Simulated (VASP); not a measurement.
# LaSb in VASP: further runs

Runs on LaSb. Level: r2SCAN. Tasks: single point.

Program: VASP 6.6.1. These are calculated values, not measurements. Logs are shortened: lines on timing, memory, paths and dates and some standing lists are left out, and cuts for length are marked.

## (1) The cell of the first run

It takes space group F-43m (No. 216, cubic). Conventional cell: a = 7.442 Å, b = 7.442 Å, c = 7.442 Å, α = 90.00°, β = 90.00°, γ = 90.00°. La (site symmetry -43m) has 4 Sb at 3.22 Å within 4.2 Å. Within 4.2 Å of Sb (site symmetry -43m) lie 4 La at 3.22 Å.

## (2) Single point, r2SCAN (51.53 Å³/atom)

POSCAR

```
LaSb
1.0
    0.0000000000      3.7211437915      3.7211437915
    3.7211437915      0.0000000000      3.7211437915
    3.7211437915      3.7211437915      0.0000000000
La Sb
1 1
Direct
    0.0000000000      0.0000000000      0.0000000000
    0.2500000000      0.2500000000      0.2500000000
```

INCAR.step1

```
PREC     = Accurate       # precision mode
ENCUT    = 550            # plane-wave cutoff, eV
ISMEAR   = 0              # smearing method
SIGMA    = 0.05           # smearing width, eV
LREAL    = False          # projectors in reciprocal space
LASPH    = True           # aspherical terms in the spheres
NELM     = 200            # most SCF steps
NBANDS   = 15             # bands
GGA      = PE             # functional
ALGO     = Normal         # electronic algorithm
EDIFF    = 1E-5           # SCF threshold, eV
LWAVE    = True           # write WAVECAR
LCHARG   = False          # write CHGCAR
GGA_COMPAT= False        
LMAXMIX  = 6              # l up to which the mixer works
```

INCAR.step2

```
PREC     = Accurate       # precision mode
ENCUT    = 550            # plane-wave cutoff, eV
EDIFF    = 1E-6           # SCF threshold, eV
ISMEAR   = 0              # smearing method
SIGMA    = 0.05           # smearing width, eV
LREAL    = False          # projectors in reciprocal space
LASPH    = True           # aspherical terms in the spheres
NELM     = 200            # most SCF steps
ALGO     = Normal         # electronic algorithm
ISIF     = 2              # what is computed and relaxed
LWAVE    = False          # write WAVECAR
LCHARG   = False          # write CHGCAR
METAGGA  = R2SCAN         # meta-GGA
LMIXTAU  = True         
NBANDS   = 15             # bands
ISTART   = 1            
GGA_COMPAT= False        
LMAXMIX  = 6              # l up to which the mixer works
```

KPOINTS

```
Automatic mesh
0
Gamma
  6 6 6
```

Potentials or basis: VASP PAW PBE potentials, release 64 (La, Sb).

Started as:

```
> cat potpaw_PBE.64/La/POTCAR potpaw_PBE.64/Sb/POTCAR > POTCAR
> cp INCAR.step1 INCAR
> mpirun -np 1 vasp_std > vasp.out
> cp INCAR.step2 INCAR
> mpirun -np 1 vasp_std > vasp.out
```

OUTCAR:

```text
PREC = Accurate
   ENCUT = 550
   EDIFF = 1E-6
   ISMEAR = 0
   LREAL = False
   LASPH = True
   NELM = 200
   ISIF = 2
   METAGGA = R2SCAN
   ISTART = 1

 ion  position               nearest neighbor table
   1  0.000  0.000  0.000-   2 3.22   2 3.22   2 3.22   2 3.22
   2  0.250  0.250  0.250-   1 3.22   1 3.22   1 3.22   1 3.22

  LATTYP: Found a face centered cubic cell.
 ALAT       =     7.4422875830

  Lattice vectors:

 A1 = (   0.0000000000,   3.7211437915,   3.7211437915)
 A2 = (   3.7211437915,   0.0000000000,   3.7211437915)
 A3 = (   3.7211437915,   3.7211437915,   0.0000000000)

Analysis of symmetry for initial positions (statically):
=====================================================================
 Subroutine PRICEL returns:
 Original cell was already a primitive cell.

 Routine SETGRP: Setting up the symmetry group for a
 face centered cubic supercell.

 Subroutine GETGRP returns: Found 24 space group operations
 (whereof 24 operations were pure point group operations)
 out of a pool of 48 trial point group operations.

The static configuration has the point symmetry T_d .

Analysis of symmetry for dynamics (positions and initial velocities):
=====================================================================
 Subroutine PRICEL returns:
 Original cell was already a primitive cell.

 Routine SETGRP: Setting up the symmetry group for a
 face centered cubic supercell.

 Subroutine GETGRP returns: Found 24 space group operations
 (whereof 24 operations were pure point group operations)
 out of a pool of 48 trial point group operations.

The dynamic configuration has the point symmetry T_d .

 Subroutine INISYM returns: Found 24 space group operations
 (whereof 24 operations are pure point group operations),
 and found     1 'primitive' translations

----------------------------------------------------------------------------------------

                                     Primitive cell

  volume of cell :     103.0527

  direct lattice vectors                    reciprocal lattice vectors
     0.000000000  3.721143791  3.721143791    -0.134367288  0.134367288  0.134367288
     3.721143791  0.000000000  3.721143791     0.134367288 -0.134367288  0.134367288
     3.721143791  3.721143791  0.000000000     0.134367288  0.134367288 -0.134367288

  length of vectors
     5.262492017  5.262492017  5.262492017     0.232730970  0.232730970  0.232730970

  position of ions in fractional coordinates (direct lattice)
     0.000000000  0.000000000  0.000000000
[... 79 lines left out ...]
   PSTRESS=    0.0 pullay stress
   NELECT =      16.0000    total number of electrons
   NUPDOWN=      -1.0000    fix difference up-down
   EMIN   =  10.00;   EMAX   =-10.00  energy-range for DOS
   EFERMI =   0.00;   METHOD = LEGACY
   ISMEAR =     0;   SIGMA  =   0.05  broadening in eV -4-tet -1-fermi 0-gaus
   EFERMI_NEDOS =   21; number of points for ismear=-14 and -15
   IALGO  =     38    algorithm
   IMIX   =      4    mixing-type and parameters
     AMIX     =   0.40;   BMIX     =  1.00
     AMIX_MAG =   1.60;   BMIX_MAG =  1.00
  volume/ion in A,a.u.               =      51.53       347.72
  Fermi-wavevector in a.u.,A,eV,Ry     =   0.879890  1.662751 10.533717  0.774206
  Thomas-Fermi vector in A             =   2.000175
   LORBIT       =      0    0 simple, 1 ext, 2 COOP (PROOUT), +10 PAW based schemes
   METAGGA = R2SCAN    functional components
   LHFCALC =     F    Hartree Fock is set to
   AEXX    =    0.0000 exact exchange contribution
   IVDW    =     0    specifies the selected vdW correction
   LEPSILON=     F    determine dielectric tensor
   LRPA    =     F    only Hartree local field effects (RPA)
 non-spin polarized calculation
 Gauss-broadening in eV      SIGMA  =   0.05
  energy-cutoff  :      550.00
  volume of cell :      103.05
 maximum number of plane-waves:      3042
   NGX = 21   NGY = 21   NGZ = 21

 number of electron      16.0000000 magnetization

 Free energy of the ion-electron system (eV)
  ---------------------------------------------------
  ext. energy  EPLUGINS =         0.00000000
  ---------------------------------------------------
  free energy    TOTEN  =       -57.33387673 eV

  energy without entropy =      -57.33387673  energy(sigma->0) =      -57.33387673

 E-fermi :   2.9953     XC(G=0):  -7.8663

 val. band max:        2.6741532138   @ k =  -0.3333   0.5000   0.1667
 cond. band min:       4.2851013058   @ k =  -0.3333   0.5000   0.1667
 fundamental gap:      1.6109480920
 Fermi energy:         2.9952635761

 k-point     1 :       0.0000    0.0000    0.0000
  band No.  band energies     occupation
      1     -31.1138      2.00000
      2     -14.3059      2.00000
      3     -14.3059      2.00000
      4     -14.3059      2.00000
      5      -5.2008      2.00000
      6       1.8651      2.00000
      7       1.8651      2.00000
      8       1.8651      2.00000
      9       4.6532      0.00000
     10       5.1679      0.00000
     11       5.1679      0.00000
     12       5.1679      0.00000
     13       5.2444      0.00000
     14       5.2444      0.00000
[... 257 lines left out ...]
      2     -14.3953      2.00000
      3     -14.3427      2.00000
      4     -14.3349      2.00000
      5      -4.6872      2.00000
      6       1.4741      2.00000
      7       2.2062      2.00000
      8       2.6742      2.00000
      9       4.2851      0.00000
     10       5.0439      0.00000
     11       5.1141      0.00000
     12       5.1573      0.00000
     13       5.1861      0.00000
     14       5.2404      0.00000
     15       5.2967      0.00000

------------------------ aborting loop because EDIFF is reached ----------------------------------------

  FORCE on cell =-STRESS in cart. coord.  units (eV):
  Direction    XX          YY          ZZ          XY          YZ          ZX
  --------------------------------------------------------------------------------------
  -------------------------------------------------------------------------------------
  Total       -1.3320628     -1.3320628     -1.3320628      0.0000000     -0.0000000      0.0000000
  in kB      -20.7098010    -20.7098010    -20.7098010      0.0000000     -0.0000000      0.0000000
  external PRESSURE =     -20.7098010 kB  Pullay stress =       0.0000000 kB

 VOLUME and BASIS-vectors are now :
 -----------------------------------------------------------------------------
  energy-cutoff  :      550.00
  volume of cell :      103.05
      direct lattice vectors                 reciprocal lattice vectors
     0.000000000  3.721143791  3.721143791    -0.134367288  0.134367288  0.134367288
     3.721143791  0.000000000  3.721143791     0.134367288 -0.134367288  0.134367288
     3.721143791  3.721143791  0.000000000     0.134367288  0.134367288 -0.134367288

 POSITION                                       TOTAL-FORCE (eV/Angst)
 -----------------------------------------------------------------------------------
      0.00000      0.00000      0.00000        -0.000000      0.000000      0.000000
      1.86057      1.86057      1.86057         0.000000     -0.000000     -0.000000
 -----------------------------------------------------------------------------------
    total drift:                                0.000000      0.000000      0.000000

  FREE ENERGIE OF THE ION-ELECTRON SYSTEM (eV)
  ---------------------------------------------------
  free  energy   TOTEN  =       -57.3338767344 eV

  energy  without entropy=      -57.3338767344  energy(sigma->0) =      -57.33387673
```

OUTCAR.step1:

```text
PREC = Accurate
   ENCUT = 550
   ISMEAR = 0
   LREAL = False
   LASPH = True
[... 498 lines left out ...]
      0.00000      0.00000      0.00000        -0.000000     -0.000000     -0.000000
      1.86057      1.86057      1.86057         0.000000      0.000000      0.000000
 -----------------------------------------------------------------------------------
    total drift:                                0.000000      0.000000      0.000000

  FREE ENERGIE OF THE ION-ELECTRON SYSTEM (eV)
  ---------------------------------------------------
  free  energy   TOTEN  =       -10.4506517819 eV

  energy  without entropy=      -10.4506517819  energy(sigma->0) =      -10.45065178
```

OSZICAR.step1:

```text
N       E                     dE             d eps       ncg     rms          rms(c)
DAV:   1     0.147326794429E+03    0.14733E+03   -0.54416E+03   480   0.111E+03
DAV:   2     0.725851150969E+01   -0.14007E+03   -0.13048E+03   708   0.173E+02
DAV:   3    -0.967466653469E+01   -0.16933E+02   -0.16606E+02   670   0.103E+02
DAV:   4    -0.108039773880E+02   -0.11293E+01   -0.11264E+01   851   0.223E+01
DAV:   5    -0.108357435689E+02   -0.31766E-01   -0.31750E-01   659   0.349E+00    0.355E+00
DAV:   6    -0.104775539415E+02    0.35819E+00   -0.96089E-01   747   0.385E+00    0.240E+00
DAV:   7    -0.104340203321E+02    0.43534E-01   -0.29869E-01   810   0.279E+00    0.976E-01
DAV:   8    -0.104475420168E+02   -0.13522E-01   -0.39046E-02   844   0.149E+00    0.325E-01
DAV:   9    -0.104503248630E+02   -0.27828E-02   -0.58384E-03   797   0.815E-01    0.182E-01
DAV:  10    -0.104503217523E+02    0.31107E-05   -0.32811E-04   792   0.135E-01    0.935E-02
DAV:  11    -0.104506305452E+02   -0.30879E-03   -0.47160E-04   529   0.985E-02    0.144E-02
DAV:  12    -0.104506470565E+02   -0.16511E-04   -0.55496E-05   824   0.603E-02    0.913E-03
DAV:  13    -0.104506517819E+02   -0.47254E-05   -0.32216E-05   733   0.384E-02
   1 F= -.10450652E+02 E0= -.10450652E+02  d E =-.199953E-20
```

Run time: 100 s. Hardware: 1 thread of Intel Xeon 8259CL, shared host; peak memory 0.28 GiB.

What came out:

```
Free energy            : -57.3339 eV
Pressure               : -2.1 GPa
Band gap on the k mesh : 1.61 eV
```

Caveat: the PAW data sets were made with another functional, which shifts forces and pressure a little; spin-orbit coupling is left out, which moves the levels of the heavy elements. A k mesh can miss the band edges.

(Continued in part 2 of 3.)
